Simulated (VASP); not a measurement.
```xyz
2
Lattice="0.0000 2.4921 2.4921 2.4921 0.0000 2.4921 2.4921 2.4921 0.0000" Properties=species:S:1:pos:R:3 pbc="T T T"
Eu     0.0000     0.0000     0.0000
O      2.4921     2.4921     2.4921
```

All values below come from r2SCAN meta-GGA, VASP's PBE PAW potentials (set 64) (plane waves; VASP). Run with 520 eV cut-off, 9×9×9 Γ-centred mesh, Gaussian smearing of 0.050 eV, potentials Eu_2 O.

The 4f electrons are frozen in the core of the lanthanide potential, so 4f levels, which can set the real gap, and their magnetism are missing.

Question: Give the stress tensor in GPa (positive for a compressed cell).

Answer: 
```
-3.51   0.00   0.00
 0.00  -3.51   0.00
 0.00   0.00  -3.51
```
The pressure is its mean diagonal, -3.51 GPa.

The compound is EuO in the rock salt structure. This cell is one point of a volume scan, at 1.03 of the reference volume.
